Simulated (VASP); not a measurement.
Level of theory: HSE06 screened hybrid, VASP's PBE PAW potentials (set 64) (plane waves; VASP 6.6.1).

The input files of a VASP run:

**POSCAR**
```
La36O53
11.8208520
  1.0000000093   0.0000000000   0.0000000000
 -0.5000000046   0.8660253257   0.0000000000
  0.0000000000   0.0000000000   1.0420014413
La O
36 53
Cartesian
  0.1670207282   0.0827354902   0.3947851259
  0.0022115698   0.1933083763   0.1312689403
  0.1668579985   0.0984221404   0.9108485698
 -0.0113802236   0.1857710640   0.6475681244
 -0.0114661728   0.3911286290   0.3947964467
 -0.1645516136   0.4796243027   0.1262969564
  0.0016869436   0.3836969535   0.9109116663
 -0.1694254665   0.4824664449   0.6484474095
 -0.1634304128   0.6751347926   0.3904410238
 -0.3333495641   0.7720202816   0.1262128220
 -0.1688037413   0.6721017238   0.9130409006
 -0.3333173768   0.7667381595   0.6484545550
  0.5027255931   0.0945005471   0.3937917022
  0.3316580317   0.1934444649   0.1311472280
  0.4980198315   0.0972306934   0.9159943964
  0.3449218348   0.1859042656   0.6473832614
  0.3446397086   0.3914932902   0.3947235054
  0.1665303975   0.4786832449   0.1311875823
  0.3311795672   0.3837842094   0.9108500189
  0.1663977164   0.4944258563   0.6474523946
  0.1666985561   0.6764408327   0.3937077068
  0.0020623693   0.7708955927   0.1291052705
  0.1667918681   0.6711628959   0.9160019752
 -0.0031570613   0.7677866971   0.6517674789
  0.8308610752   0.0944835566   0.3937286080
  0.6667276869   0.1897470993   0.1291516763
  0.8354997886   0.0971863257   0.9160265890
  0.6668748435   0.1958108862   0.6517878317
  0.6665431443   0.3809882932   0.3904847624
  0.4978585104   0.4796824578   0.1262665704
  0.6666705221   0.3871593686   0.9130769607
  0.5025900724   0.4823335616   0.6484570228
  0.4968084310   0.6752338770   0.3904070348
  0.3311999078   0.7708884486   0.1289923644
  0.5023734710   0.6720063240   0.9131179468
  0.3367333684   0.7677580725   0.6517879426
  0.1669255522   0.0964463263   0.1939636688
  0.0079347570   0.1967325318   0.3662738193
  0.0073755683   0.0121675419   0.0003004881
  0.1667793532   0.1051138370   0.6760375002
  0.0004417073   0.1924675792   0.8482660174
  0.4927490483   0.8530385360   0.5212114093
  0.0003613143   0.3843772275   0.1941183036
 -0.1699465618   0.4827837905   0.3343788818
 -0.1523615470   0.2888326485   0.0001363851
  0.0074426253   0.3802816750   0.6764788920
 -0.1622906238   0.4783179168   0.8543103758
  0.8188137044   0.2880142183   0.5212488214
 -0.1655238208   0.6739782098   0.1768200112
 -0.3333735004   0.7656721564   0.3341391165
  0.6665471413   0.5771752762   1.0314940569
 -0.1681779382   0.6725582475   0.7112859891
 -0.3331755839   0.7751705345   0.8544096083
  0.6666241428   0.5770107238   0.5295495254
  0.4955294918   0.0986543774   0.1879105918
  0.3258052855   0.1967605427   0.3660886749
  0.3267139500   0.0123630916   0.0000943132
  0.5033407573   0.0941249895   0.7079464464
  0.3331168623   0.1926670821   0.8481392557
 -0.1593978187   0.8530761700   0.5209302211
  0.3328501005   0.3845912474   0.1939745207
  0.1666386534   0.4721076807   0.3660486062
  0.1667210385   0.2885300249   0.0000162571
  0.3253735604   0.3803930873   0.6760192559
  0.1664722775   0.4807237477   0.8483094296
  0.1665763108   0.6680086557   0.1875733060
  0.0014515072   0.7704254066   0.3307805351
  0.0066457238   0.5643919304   0.0002235655
  0.1667601297   0.6774417323   0.7082295274
 -0.0011475272   0.7688427134   0.8655116655
 -0.0070235874   0.5900343619   0.5213487737
  0.8381979819   0.0988196679   0.1877108807
  0.6667260142   0.1905268354   0.3308799257
  0.1668460563   0.8658496273   0.0104557022
  0.8301308301   0.0938952900   0.7081870934
  0.6668769822   0.1935534406   0.8654894897
  0.1668350501   0.8658171770   0.5125459327
  0.6665691645   0.3833281084   0.1768644110
  0.5033081151   0.4828324087   0.3341357766
  0.4857911586   0.2880917232   0.0002808241
  0.6666164467   0.3863551866   0.7113355007
  0.4952995794   0.4780650985   0.8544300517
  0.5146677649   0.2886984936   0.5212307004
  0.4988623276   0.6740000584   0.1766291564
  0.3318977820   0.7705037067   0.3305999010
  0.3261657651   0.5647069988   1.0419831144
  0.5016747854   0.6724194737   0.7114558674
  0.3347296232   0.7688466252   0.8656688132
  0.3405278272   0.5900568162   0.5209965375
```

INCAR:
```
# general
SYSTEM   = La36O53
PREC     = Normal
ENCUT    = 400
LREAL    = Auto
LASPH    = T
ISYM     = 0
NELECT   = 712.0

# electronic loop
EDIFF    = 1E-5
NELM     = 50
NELMIN   = 4
ALGO     = Normal
LMAXMIX  = 6

# smearing
ISMEAR   = 0
SIGMA    = 0.05

# functional
GGA      = PE
LHFCALC  = T
AEXX     = 0.25
HFSCREEN = 0.2
PRECFOCK = Fast

# ions
ISIF     = 0

# output
LWAVE    = F
LCHARG   = F
```

File KPOINTS:
```
Automatic
0
G
1 1 1
0 0 0
```

POTCAR, in this order: La O (PBE.64 set). Program: vasp_gam. Read from the step before: WAVECAR.

Output

### OSZICAR
```
       N       E                     dE             d eps       ncg     rms          rms(c)
DAV:   1    -0.886677198425E+03   -0.88668E+03   -0.50946E+01  1432   0.269E+01    0.431E+00
DAV:   2    -0.886528390709E+03    0.14881E+00   -0.29142E+00  1504   0.564E+00    0.278E+00
DAV:   3    -0.886245697819E+03    0.28269E+00   -0.14522E+00  1520   0.312E+00    0.184E+00
DAV:   4    -0.886265128162E+03   -0.19430E-01   -0.30465E-01  1632   0.134E+00    0.134E+00
DAV:   5    -0.886252940206E+03    0.12188E-01   -0.66069E-02  1664   0.712E-01    0.617E-01
DAV:   6    -0.886253098733E+03   -0.15853E-03   -0.16168E-02  1672   0.320E-01    0.347E-01
DAV:   7    -0.886252651535E+03    0.44720E-03   -0.39330E-03  1704   0.196E-01    0.238E-01
DAV:   8    -0.886252640715E+03    0.10821E-04   -0.14699E-03  1704   0.103E-01    0.160E-01
DAV:   9    -0.886252648289E+03   -0.75742E-05   -0.36601E-04  1616   0.658E-02    0.100E-01
DAV:  10    -0.886252659079E+03   -0.10790E-04   -0.83257E-05   984   0.321E-02    0.629E-02
DAV:  11    -0.886252671861E+03   -0.12782E-04   -0.36900E-05   816   0.226E-02    0.386E-02
DAV:  12    -0.886252681830E+03   -0.99690E-05   -0.11790E-05   648   0.186E-02
   1 F= -.88625268E+03 E0= -.88625268E+03  d E =-.537314E-20
```

OUTCAR:
```
------------------------ aborting loop because EDIFF is reached ----------------------------------------
  volume of cell :     1490.55
      direct lattice vectors                 reciprocal lattice vectors
    11.820852110  0.000000000  0.000000000     0.084596270  0.048841684  0.000000000
    -5.910426055 10.237157204  0.000000000     0.000000000  0.097683369  0.000000000
     0.000000000  0.000000000 12.317344821     0.000000000  0.000000000  0.081186328
 POSITION                                       TOTAL-FORCE (eV/Angst)
 -----------------------------------------------------------------------------------
      1.97433      0.97800      4.66670        -0.010838     -0.076694     -0.187145
      0.02614      2.28507      1.55171        -0.022350     -0.008574      0.058361
      1.97240      1.16343     10.76701        -0.003785     -0.017473     -0.057358
     -0.13452      2.19597      7.65481        -0.079194     -0.052069      0.176769
     -0.13554      4.62347      4.66683        -0.059230      0.048329     -0.188113
     -1.94514      5.66957      1.49294         0.020213     -0.009609      0.134750
      0.01994      4.53562     10.76775        -0.010568      0.009205     -0.058377
     -2.00275      5.70316      7.66520        -0.048342      0.029748      0.145387
     -1.93189      7.98067      4.61535         0.010190      0.019993     -0.129428
     -3.94048      9.12594      1.49194        -0.000001      0.019515      0.143215
     -1.99540      7.94482     10.79292        -0.005598     -0.002747     -0.172469
     -3.94010      9.06350      7.66529         0.000981     -0.059834      0.142631
      5.94264      1.11708      4.65495         0.042699     -0.028818     -0.150164
      3.92048      2.28668      1.55027         0.017560     -0.014120      0.065746
      5.88702      1.14935     10.82783        -0.025874      0.015948     -0.141676
      4.07727      2.19755      7.65262         0.068003     -0.048981      0.186809
      4.07393      4.62778      4.66597         0.076748      0.027973     -0.184378
      1.96853      5.65844      1.55075         0.001635      0.021431      0.063019
      3.91482      4.53666     10.76702         0.018877      0.003591     -0.055919
      1.96696      5.84453      7.65344         0.000342      0.072838      0.193660
      1.97052      7.99611      4.65396         0.003491      0.056510     -0.152514
      0.02438      9.11264      1.52613         0.004479      0.001657      0.177185
      1.97162      7.93372     10.82792         0.000945     -0.026502     -0.136681
     -0.03732      9.07589      7.70445        -0.020721     -0.009327      0.130140
      9.82149      1.11688      4.65421        -0.045868     -0.020479     -0.143369
      7.88129      2.24297      1.52668         0.001180     -0.000891      0.175974
      9.87632      1.14883     10.82821         0.023071      0.007770     -0.137700
      7.88303      2.31465      7.70469        -0.005501      0.024612      0.128293
      7.87911      4.50361      4.61586         0.005875     -0.016951     -0.127854
      5.88511      5.67026      1.49258        -0.014231     -0.007646      0.135706
      7.88061      4.57655     10.79335        -0.002319      0.006556     -0.171924
      5.94104      5.70159      7.66531         0.051968      0.029573      0.142211
      5.87270      7.98184      4.61494        -0.015122      0.010545     -0.129424
      3.91507      9.11256      1.52480        -0.003368      0.002796      0.179827
      5.93848      7.94369     10.79383         0.004050      0.000046     -0.174272
      3.98048      9.07555      7.70469         0.014688     -0.015565      0.129644
      1.97320      1.14008      2.29282         0.000523      0.004551      0.014603
      0.09380      2.32555      4.32967         0.031975     -0.002204      0.093728
      0.08719      0.14383      0.00355         0.004622      0.010379     -0.003315
      1.97147      1.24254      7.99134        -0.002121      0.026042     -0.094920
      0.00522      2.27513     10.02723         0.005701      0.001280     -0.006830
      5.82471     10.08364      6.16116         0.004671      0.007213     -0.003023
      0.00427      4.54367      2.29464         0.005256      0.007214      0.013261
     -2.00891      5.70692      3.95264         0.029912     -0.035108      0.033887
     -1.80104      3.41425      0.00161         0.002171     -0.001688     -0.004840
      0.08798      4.49525      7.99656         0.025923      0.006353     -0.100575
     -1.91841      5.65413     10.09868         0.025002     -0.012803      0.003893
      9.67908      3.40457      6.16161         0.005692      0.002582     -0.002699
     -1.95663      7.96700      2.09016         0.005599      0.001405     -0.057662
     -3.94076      9.05090      3.94981         0.001237      0.039079      0.031676
      7.87916      6.82270     12.19314        -0.001003      0.008086      0.013850
     -1.98801      7.95021      8.40801         0.022154      0.001750     -0.003552
     -3.93842      9.16318     10.09985         0.006017      0.027231      0.009612
      7.88007      6.82076      6.25973        -0.002470      0.007104      0.007956
      5.85758      1.16618      2.22126        -0.023728      0.011832     -0.006289
      3.85130      2.32588      4.32748        -0.014493      0.013129      0.100397
      3.86204      0.14614      0.00111        -0.005874      0.002204      0.000137
      5.94992      1.11264      8.36853        -0.034879      0.015976     -0.030544
      3.93773      2.27749     10.02573         0.001321      0.004130     -0.011633
     -1.88422     10.08409      6.15784        -0.011161      0.005120      0.000479
      3.93457      4.54620      2.29294        -0.006851      0.000760      0.010373
      1.96981      5.58072      4.32701        -0.004686     -0.018000      0.097559
      1.97078      3.41067      0.00019        -0.003845     -0.007597      0.002110
      3.84619      4.49657      7.99112        -0.017944      0.002982     -0.096316
      1.96784      5.68256     10.02774         0.010891     -0.011635     -0.020664
      1.96907      7.89643      2.21728        -0.004199     -0.017599     -0.005840
      0.01716      9.10708      3.91011        -0.006396      0.005484      0.010705
      0.07856      6.67159      0.00264        -0.004652     -0.001456     -0.004353
      1.97125      8.00794      8.37188        -0.002878     -0.053628     -0.037123
     -0.01356      9.08838     10.23109         0.000566      0.008143      0.052996
     -0.08302      6.97471      6.16279         0.001780     -0.022608     -0.001766
      9.90821      1.16813      2.21890         0.016768      0.018922     -0.005879
      7.88127      2.25219      3.91128        -0.003797      0.016512      0.007251
      1.97226     10.23508      0.12360         0.005672      0.001995     -0.012732
      9.81285      1.10992      8.37137         0.032969      0.026137     -0.030762
      7.88305      2.28797     10.23082        -0.011307      0.004020      0.050160
      1.97213     10.23470      6.05873         0.006904      0.000857     -0.006003
      7.87942      4.53126      2.09069         0.005350      0.002096     -0.056929
      5.94953      5.70749      3.94977        -0.045360     -0.023652      0.033687
      5.74247      3.40549      0.00332        -0.003165     -0.005919     -0.000206
      7.87997      4.56705      8.40859         0.011367     -0.009821     -0.004637
      5.85486      5.65114     10.10009        -0.011860     -0.013228      0.006541
      6.08381      3.41266      6.16139        -0.015286     -0.011152     -0.000906
      5.89698      7.96725      2.08791        -0.002795     -0.001168     -0.053506
      3.92331      9.10801      3.90797         0.006816     -0.007435      0.010581
      3.85556      6.67532     12.31713        -0.002969     -0.007660      0.002118
      5.93022      7.94857      8.41001        -0.010146      0.007761     -0.007109
      3.95679      9.08842     10.23294        -0.004074      0.000940      0.051767
      4.02533      6.97497      6.15862        -0.013006     -0.027261      0.000721
 -----------------------------------------------------------------------------------
    total drift:                               -0.022715     -0.035043      0.003087
  FREE ENERGIE OF THE ION-ELECTRON SYSTEM (eV)
  ---------------------------------------------------
  free  energy   TOTEN  =      -886.2526818301 eV

  energy  without entropy=     -886.2526818301  energy(sigma->0) =     -886.25268183

  exchange ACFDT corr.  =         0.00000000  see jH, gK, PRB 81, 115126
```
(Selected blocks of OUTCAR.)

The cell is charged, with a uniform compensating background. The supercell is sampled at Γ alone, which is coarse: total energies, pressure and levels can be off, energies of defects by several tenths of an eV.

The cell is a supercell of hexagonal La2O3 (P-3m1) with one oxygen vacancy, charge +2. The cell's shape comes from a PBE relaxation. The run is not spin-polarised, so no state with unpaired spins was tried.
